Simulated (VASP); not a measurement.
Method: LDA (Ceperley-Alder, Perdew-Zunger), VASP's LDA PAW potentials (set 64) (plane waves; VASP).

A VASP calculation is set up with these files.

**INCAR**
```
! general
SYSTEM = MgO
PREC   = Accurate
ENCUT  = 520
LREAL  = .FALSE.
LASPH  = .TRUE.

! electronic loop
EDIFF  = 1E-8
NELM   = 100
ALGO   = Normal

! smearing
ISMEAR = 0
SIGMA  = 0.05

! ions
IBRION = 1
NSW    = 30
ISIF   = 2
EDIFFG = -0.001

! output
LWAVE  = .FALSE.
LCHARG = .FALSE.
```

File POSCAR:
```
MgO
1
    0.0000000000     2.0588853875     2.0588853875
    2.0588853875     0.0000000000     2.0588853875
    2.0588853875     2.0588853875     0.0000000000
Mg O
1 1
Direct
  0.0000000000   0.0000000000   0.0000000000
  0.5000000000   0.5000000000   0.5000000000
```

KPOINTS:
```
K-points
0
G
 10 10 10
```

POTCAR, in this order: Mg O (LDA.64 set). Program: vasp_std.

Output

File OSZICAR:
```
       N       E                     dE             d eps       ncg     rms          rms(c)
DAV:   1     0.695698619493E+01    0.69570E+01   -0.49811E+03   912   0.895E+02
DAV:   2    -0.148086115488E+02   -0.21766E+02   -0.20965E+02   912   0.135E+02
DAV:   3    -0.150376379474E+02   -0.22903E+00   -0.22903E+00   976   0.153E+01
DAV:   4    -0.150379370627E+02   -0.29912E-03   -0.29912E-03   960   0.508E-01
DAV:   5    -0.150379373504E+02   -0.28765E-06   -0.28764E-06  1008   0.109E-02    0.714E+00
DAV:   6    -0.135036148002E+02    0.15343E+01   -0.96683E+00   752   0.221E+01    0.220E+00
DAV:   7    -0.134640446276E+02    0.39570E-01   -0.39170E-02   768   0.247E+00    0.125E+00
DAV:   8    -0.134408320061E+02    0.23213E-01   -0.22120E-02   752   0.204E+00    0.125E-01
DAV:   9    -0.134407647023E+02    0.67304E-04   -0.15244E-04  1120   0.128E-01    0.765E-02
DAV:  10    -0.134407448459E+02    0.19856E-04   -0.31231E-05   784   0.696E-02    0.744E-03
DAV:  11    -0.134407440644E+02    0.78151E-06   -0.33123E-06   856   0.122E-02    0.233E-03
DAV:  12    -0.134407440388E+02    0.25626E-07   -0.19446E-07   832   0.356E-03    0.339E-04
DAV:  13    -0.134407440394E+02   -0.60129E-09   -0.34758E-09   560   0.578E-04
   1 F= -.13440744E+02 E0= -.13440744E+02  d E =-.134407E+02
```

### OUTCAR
```
------------------------ aborting loop because EDIFF is reached ----------------------------------------
  FORCE on cell =-STRESS in cart. coord.  units (eV):
  Direction    XX          YY          ZZ          XY          YZ          ZX
  --------------------------------------------------------------------------------------
  Total        0.4168186      0.4168186      0.4168186      0.0000000     -0.0000000      0.0000000
  in kB       38.2587806     38.2587806     38.2587806      0.0000000     -0.0000000      0.0000000
  external PRESSURE =      38.2587806 kB  Pullay stress =       0.0000000 kB
  volume of cell :       17.46
      direct lattice vectors                 reciprocal lattice vectors
     0.000000000  2.058885388  2.058885388    -0.242849846  0.242849846  0.242849846
     2.058885388  0.000000000  2.058885388     0.242849846 -0.242849846  0.242849846
     2.058885388  2.058885388  0.000000000     0.242849846  0.242849846 -0.242849846
  FREE ENERGIE OF THE ION-ELECTRON SYSTEM (eV)
  ---------------------------------------------------
  free  energy   TOTEN  =       -13.4407440394 eV

  energy  without entropy=      -13.4407440394  energy(sigma->0) =      -13.44074404

 reached required accuracy - stopping structural energy minimisation
```
(Selected blocks of OUTCAR.)

The compound is MgO in the rock salt structure. This cell is one point of a volume scan, at 0.98 of the reference volume. The start is the result of an earlier pass.
